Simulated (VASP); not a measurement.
# Si2Ni: structure and properties in VASP, part 3 of 9

Aim: relax Si2Ni with PBE + U, compute its properties on that cell and hold them against experiment. The start is a cell from a database of measured crystal structures.

VASP 6.6.1, plane waves and PAW; the level of theory is named at each step.

Still holding for the runs below: The k-mesh is coarse for a metal. A U on the itinerant d states of such a compound is hard to justify; it moves the bands at the Fermi level.

So far. Step 2 (Magnetic order: ferromagnetic): The moments fall under 0.1 μB, and the mesh shows no gap. Step 3 (Magnetic order: antiferromagnetic, q = (0, 0, 1/2)): The energy lies +0.5 meV an atom from the first pattern, a difference of sampling, since both runs hold the same state. The moments fall under 0.1 μB, and the mesh shows no gap.

## 4. Magnetic order: antiferromagnetic, q = (1/2, 1/2, 0)

Level of this step: PBE, DFT+U (Ni d 3 eV), spin-polarised from an antiferromagnetic start; plane waves and PAW (Si, Ni) (VASP).

Next, a pattern with opposite moments, which needs a doubled cell; q is given in the reciprocal vectors of the primitive cell.

File INCAR:

```
SYSTEM = Si2Ni
PREC = Accurate
ENCUT = 400
EDIFF = 1E-06
NELM = 100
ISMEAR = 0
SIGMA = 0.05
LREAL = .FALSE.
ALGO = Normal
GGA = PE
NBANDS = 27
ISPIN = 2
MAGMOM = 0 0 0 0 1 -1
LDAU = .TRUE.
LDAUTYPE = 2
LDAUL = -1 2
LDAUU = 0 3
LDAUJ = 0 0
LDAUPRINT = 1
LASPH = .TRUE.
LMAXMIX = 4
LORBIT = 11
LWAVE = .FALSE.
LCHARG = .FALSE.
KPAR = 8
ISIF = 2
```

File POSCAR:

```
Si2Ni
1.0
    2.7030000000      2.7030000000      0.0000000000
   -2.7030000000      2.7030000000      0.0000000000
    0.0000000000      0.0000000000      5.4060000000
Si Ni
4 2
Direct
    0.5000000000      0.0000000000      0.2500000000
    0.0000000000      0.5000000000      0.7500000000
    0.5000000000      0.0000000000      0.7500000000
    0.0000000000      0.5000000000      0.2500000000
    0.0000000000      0.0000000000      0.0000000000
    0.5000000000      0.5000000000      0.5000000000
```

File KPOINTS:

```
Automatic mesh
0
Gamma
6 6 4
0 0 0
```

Potentials, in the order of the species: Si and Ni (PBE family, release 64).

Started as:

```console
> mpirun -np 8 vasp_std
```

Output:

```text
[... set-up lines as in an earlier step ...]
 entering main loop
       N       E                     dE             d eps       ncg     rms          rms(c)
DAV:   1     0.178522218752E+03    0.17852E+03   -0.12912E+04  3248   0.113E+03
DAV:   2    -0.200427486491E+02   -0.19856E+03   -0.18831E+03  3278   0.264E+02
DAV:   3    -0.328901954587E+02   -0.12847E+02   -0.12519E+02  3988   0.799E+01
DAV:   4    -0.332072127452E+02   -0.31702E+00   -0.31491E+00  3905   0.117E+01
DAV:   5    -0.332156682493E+02   -0.84555E-02   -0.84500E-02  4191   0.201E+00    0.201E+01
DAV:   6    -0.376949596302E+02   -0.44793E+01   -0.55444E+01  3655   0.132E+02    0.240E+01
DAV:   7    -0.310619825651E+02    0.66330E+01   -0.16891E+01  3935   0.880E+01    0.478E+00
DAV:   8    -0.311635955401E+02   -0.10161E+00   -0.28261E+00  4965   0.189E+01    0.413E+00
DAV:   9    -0.310308809467E+02    0.13271E+00   -0.55190E-01  3877   0.123E+01    0.807E-01
DAV:  10    -0.310362725493E+02   -0.53916E-02   -0.29086E-02  4597   0.255E+00    0.389E-01
DAV:  11    -0.310365135866E+02   -0.24104E-03   -0.20130E-03  4735   0.514E-01    0.213E-01
DAV:  12    -0.310366837769E+02   -0.17019E-03   -0.46755E-04  3647   0.299E-01    0.738E-02
DAV:  13    -0.310367801224E+02   -0.96346E-04   -0.12635E-04  3802   0.813E-02    0.234E-02
DAV:  14    -0.310367898557E+02   -0.97333E-05   -0.21693E-05  3752   0.628E-02    0.108E-02
DAV:  15    -0.310367924156E+02   -0.25599E-05   -0.49382E-06  3559   0.245E-02    0.420E-03
DAV:  16    -0.310367926227E+02   -0.20712E-06   -0.11318E-06  2980   0.769E-03
   1 F= -.31036793E+02 E0= -.31035376E+02  d E =-.283261E-02  mag=     0.0000
```

Elapsed: 10 s, on 8 MPI ranks of Intel Xeon 6975P-C (Granite Rapids), shared host; peak memory 1.8 GiB.

OUTCAR, selected parts (step 4):

```text
  LATTYP: Found a simple tetragonal cell.
 ALAT       =     3.8226192591
 C/A-ratio  =     1.4142135624

 Subroutine GETGRP returns: Found 16 space group operations
 (whereof 16 operations were pure point group operations)

The static configuration has the point symmetry D_4h.

 Found     30 irreducible k-points:

   k-points           NKPTS =     30   k-points in BZ     NKDIM =     30   number of bands    NBANDS=     27

   dimension x,y,z NGX =    28 NGY =   28 NGZ =   36
   dimension x,y,z NGXF=    56 NGYF=   56 NGZF=   72

   ENCUT  =  400.0 eV  29.40 Ry    5.42 a.u.   6.23  6.23  8.82*2*pi/ulx,y,z

   NELECT =      36.0000    total number of electrons

atom =   5  type =  2  l = 2

 onsite density matrix

spin component  1

  0.8496 -0.0000  0.0000 -0.0000  0.0000
 -0.0000  0.8395  0.0000  0.0000  0.0000
  0.0000  0.0000  0.8967  0.0000 -0.0000
 -0.0000  0.0000  0.0000  0.8395 -0.0000
  0.0000  0.0000 -0.0000 -0.0000  0.8939

spin component  2

 occupancies and eigenvectors

  o =  0.8395  v =  0.0000  0.8795  0.0000 -0.4758 -0.0000  0.0000  0.0000  0.0000  0.0000  0.0000      0.0000  0.0000  0.0000  0.0000  0.0000  0.0000  0.0000  0.0000  0.0000  0.0000
  o =  0.8395  v =  0.0000  0.4758 -0.0000  0.8795  0.0000  0.0000  0.0000  0.0000  0.0000  0.0000      0.0000  0.0000  0.0000  0.0000  0.0000  0.0000  0.0000  0.0000  0.0000  0.0000
  o =  0.8395  v =  0.0000  0.0000  0.0000  0.0000  0.0000  0.0000 -0.9999  0.0000  0.0157  0.0000      0.0000  0.0000  0.0000  0.0000  0.0000  0.0000  0.0000  0.0000  0.0000  0.0000
  o =  0.8395  v =  0.0000  0.0000  0.0000  0.0000  0.0000  0.0000 -0.0157  0.0000 -0.9999 -0.0000      0.0000  0.0000  0.0000  0.0000  0.0000  0.0000  0.0000  0.0000  0.0000  0.0000
  o =  0.8496  v =  1.0000  0.0000  0.0000  0.0000  0.0000  0.0000  0.0000  0.0000  0.0000  0.0000      0.0000  0.0000  0.0000  0.0000  0.0000  0.0000  0.0000  0.0000  0.0000  0.0000
  o =  0.8496  v =  0.0000  0.0000  0.0000  0.0000  0.0000  1.0000  0.0000  0.0000  0.0000  0.0000      0.0000  0.0000  0.0000  0.0000  0.0000  0.0000  0.0000  0.0000  0.0000  0.0000
  o =  0.8939  v =  0.0000  0.0000  0.0000  0.0000  0.0000  0.0000  0.0000  0.0000 -0.0000  1.0000      0.0000  0.0000  0.0000  0.0000  0.0000  0.0000  0.0000  0.0000  0.0000  0.0000
  o =  0.8939  v =  0.0000  0.0000 -0.0000 -0.0000  1.0000  0.0000  0.0000  0.0000  0.0000  0.0000      0.0000  0.0000  0.0000  0.0000  0.0000  0.0000  0.0000  0.0000  0.0000  0.0000
  o =  0.8967  v =  0.0000  0.0000  0.0000  0.0000  0.0000  0.0000 -0.0000 -1.0000 -0.0000  0.0000      0.0000  0.0000  0.0000  0.0000  0.0000  0.0000  0.0000  0.0000  0.0000  0.0000
  o =  0.8967  v =  0.0000 -0.0000 -1.0000 -0.0000 -0.0000  0.0000  0.0000  0.0000  0.0000  0.0000      0.0000  0.0000  0.0000  0.0000  0.0000  0.0000  0.0000  0.0000  0.0000  0.0000

atom =   6  type =  2  l = 2

 onsite density matrix

spin component  1

  0.8496  0.0000  0.0000 -0.0000 -0.0000
  0.0000  0.8395  0.0000  0.0000  0.0000
  0.0000  0.0000  0.8967 -0.0000 -0.0000
 -0.0000  0.0000 -0.0000  0.8395 -0.0000
 -0.0000  0.0000 -0.0000 -0.0000  0.8939

spin component  2

  0.8496 -0.0000  0.0000 -0.0000 -0.0000
 -0.0000  0.8395  0.0000  0.0000  0.0000
  0.0000  0.0000  0.8967 -0.0000 -0.0000
 -0.0000  0.0000 -0.0000  0.8395 -0.0000
 -0.0000  0.0000 -0.0000 -0.0000  0.8939

 occupancies and eigenvectors

  o =  0.8395  v =  0.0000  0.0000  0.0000  0.0000  0.0000  0.0000  0.3765  0.0000  0.9264  0.0000      0.0000  0.0000  0.0000  0.0000  0.0000  0.0000  0.0000  0.0000  0.0000  0.0000
  o =  0.8395  v =  0.0000  0.0000  0.0000  0.0000  0.0000  0.0000 -0.9264 -0.0000  0.3765 -0.0000      0.0000  0.0000  0.0000  0.0000  0.0000  0.0000  0.0000  0.0000  0.0000  0.0000
  o =  0.8395  v =  0.0000  0.9079 -0.0000  0.4193  0.0000  0.0000  0.0000  0.0000  0.0000  0.0000      0.0000  0.0000  0.0000  0.0000  0.0000  0.0000  0.0000  0.0000  0.0000  0.0000
  o =  0.8395  v =  0.0000  0.4193  0.0000 -0.9079  0.0000  0.0000  0.0000  0.0000  0.0000  0.0000      0.0000  0.0000  0.0000  0.0000  0.0000  0.0000  0.0000  0.0000  0.0000  0.0000
  o =  0.8496  v =  0.0000  0.0000  0.0000  0.0000  0.0000  1.0000  0.0000  0.0000  0.0000  0.0000      0.0000  0.0000  0.0000  0.0000  0.0000  0.0000  0.0000  0.0000  0.0000  0.0000
  o =  0.8496  v =  1.0000  0.0000  0.0000  0.0000  0.0000  0.0000  0.0000  0.0000  0.0000  0.0000      0.0000  0.0000  0.0000  0.0000  0.0000  0.0000  0.0000  0.0000  0.0000  0.0000
  o =  0.8939  v =  0.0000 -0.0000  0.0000 -0.0000  1.0000  0.0000  0.0000  0.0000  0.0000  0.0000      0.0000  0.0000  0.0000  0.0000  0.0000  0.0000  0.0000  0.0000  0.0000  0.0000
  o =  0.8939  v =  0.0000  0.0000  0.0000  0.0000  0.0000  0.0000  0.0000 -0.0000 -0.0000 -1.0000      0.0000  0.0000  0.0000  0.0000  0.0000  0.0000  0.0000  0.0000  0.0000  0.0000
  o =  0.8967  v =  0.0000  0.0000  1.0000  0.0000 -0.0000  0.0000  0.0000  0.0000  0.0000  0.0000      0.0000  0.0000  0.0000  0.0000  0.0000  0.0000  0.0000  0.0000  0.0000  0.0000
  o =  0.8967  v =  0.0000  0.0000  0.0000  0.0000  0.0000  0.0000  0.0000 -1.0000  0.0000  0.0000      0.0000  0.0000  0.0000  0.0000  0.0000  0.0000  0.0000  0.0000  0.0000  0.0000

 E-fermi :  10.2801

 spin component 1
 k-point     1 :       0.0000    0.0000    0.0000
  band No.  band energies     occupation
    ...
     13       6.4606      1.00000
     14       6.6373      1.00000
     15       6.8166      1.00000
     16       9.7596      1.00000
     17      10.0823      1.00000
     18      11.7288      0.00000
     19      11.9622      0.00000
     20      11.9622      0.00000
     21      11.9622      0.00000
     22      12.7910      0.00000
    ...

 k-point     2 :       0.1667    0.0000    0.0000
  band No.  band energies     occupation
    ...
     14       7.0603      1.00000
     15       7.1342      1.00000
     16       9.5360      1.00000
     17      10.0573      1.00000
     18      10.1826      0.99709
     19      11.3820      0.00000
     20      12.0585      0.00000
     21      12.3989      0.00000
     22      12.7582      0.00000
     23      13.7615      0.00000
    ...

 k-point     3 :       0.3333    0.0000    0.0000
  band No.  band energies     occupation
    ...
     13       6.8366      1.00000
     14       7.0436      1.00000
     15       7.9078      1.00000
     16       7.9481      1.00000
     17       8.2887      1.00000
     18      10.6636      0.00000
     19      10.7604      0.00000
     20      12.3866      0.00000
     21      12.3932      0.00000
     22      12.4069      0.00000
    ...

 k-point     4 :       0.5000    0.0000    0.0000
  band No.  band energies     occupation
    ...
     14       6.7812      1.00000
     15       7.3864      1.00000
     16       7.3864      1.00000
     17       9.1697      1.00000
     18       9.1697      1.00000
     19      11.3141      0.00000
     20      11.3141      0.00000
     21      13.0588      0.00000
     22      13.0588      0.00000
     23      13.9591      0.00000
    ...

  Total        0.2800468      0.2800468     -0.3509372      0.0000000     -0.0000000      0.0000000
  in kB        5.6799320      5.6799320     -7.1177356      0.0000000     -0.0000000      0.0000000
  external PRESSURE =       1.4140428 kB  Pullay stress =       0.0000000 kB

  energy-cutoff  :      400.00
  volume of cell :       78.99
      direct lattice vectors                 reciprocal lattice vectors
     2.703000000  2.703000000  0.000000000     0.184979652  0.184979652  0.000000000
    -2.703000000  2.703000000  0.000000000    -0.184979652  0.184979652  0.000000000
     0.000000000  0.000000000  5.406000000     0.000000000  0.000000000  0.184979652

 POSITION                                       TOTAL-FORCE (eV/Angst)
 -----------------------------------------------------------------------------------
      1.35150      1.35150      1.35150         0.000000      0.000000      0.000000
     -1.35150      1.35150      4.05450         0.000000      0.000000      0.000000
      1.35150      1.35150      4.05450         0.000000     -0.000000     -0.000000
     -1.35150      1.35150      1.35150        -0.000000      0.000000     -0.000000
      0.00000      0.00000      0.00000        -0.000000     -0.000000     -0.000000
      0.00000      2.70300      2.70300        -0.000000      0.000000      0.000000
 -----------------------------------------------------------------------------------
    total drift:                               -0.000000      0.000000      0.000000

  FREE ENERGIE OF THE ION-ELECTRON SYSTEM (eV)
  ---------------------------------------------------
  free  energy   TOTEN  =       -31.0367926227 eV

  energy  without entropy=      -31.0339600140  energy(sigma->0) =      -31.03537632

 total charge
# of ion       s       p       d       tot
------------------------------------------
    1        0.742   0.838   0.000   1.580
    2        0.742   0.838   0.000   1.580
    3        0.742   0.838   0.000   1.580
    4        0.742   0.838   0.000   1.580
    5        0.543   0.773   8.603   9.919
    6        0.543   0.773   8.603   9.919
--------------------------------------------------
tot          4.055   4.898  17.205  26.158

 magnetization (x)
# of ion       s       p       d       tot
------------------------------------------
    1        0.000   0.000   0.000   0.000
    2        0.000   0.000   0.000   0.000
    3        0.000   0.000   0.000   0.000
    4        0.000   0.000   0.000   0.000
    5       -0.000  -0.000   0.000   0.000
    6        0.000   0.000  -0.000  -0.000
--------------------------------------------------
tot          0.000   0.000   0.000   0.000

[... 6 further parts left out ...]
```

This step gave:

| Item | Value |
| --- | --- |
| irreducible k-points | 30 |
| symmetry operations | 16 |
| free energy (TOTEN) | -31.04 eV |
| energy at zero smearing | -31.04 eV |
| Fermi energy | 10.28 eV |
| pressure | 0.1414 GPa |

The energy lies +3.4 meV an atom from the first pattern, a difference of sampling, since both runs hold the same state. The moments fall under 0.1 μB, and the mesh shows no gap.

## 5. The orders side by side

This step: collinear orders at PBE, DFT+U (Ni d 3 eV); plane waves and PAW (VASP 6.6.1).

This step runs nothing: it gathers the runs above.

Patterns, by row:

| start | atoms | energy less that of the first (meV/atom) | largest site moment (μB) | end state |
| --- | --- | --- | --- | --- |
| ferromagnetic | 3 | 0 | 0 | non-magnetic |
| antiferromagnetic, q = (0, 0, 1/2) | 6 | 0.5 | 0 | non-magnetic |
| antiferromagnetic, q = (1/2, 1/2, 0) | 6 | 3.4 | 0 | non-magnetic |

All patterns lost their moments. Runs that ended non-magnetic differ by up to 3.4 meV an atom among themselves, which is the error from the unlike meshes of the cells. The session goes on with moments started at or near zero.

(Part 3 of 9 ends here.)

[Lines on the potential files, build, host, timing and source positions are cut from VASP's logs without a mark.]

[Logs are printed without paths, hosts, clocks, repeated set-up lines and the standing remarks that a program may print on its own settings, such as how far it seeks lower states.]

[Hosts, paths, dates, database ids (printed as entryN), source tags and the programs' standing remarks are cut or masked in the printed files.]

[A measured line is paired with the nearest computed mode of its activity, which favours agreement.]

[In band tables of VASP the shares of atoms and orbitals are scaled to a sum of 1 inside the atoms' spheres.]
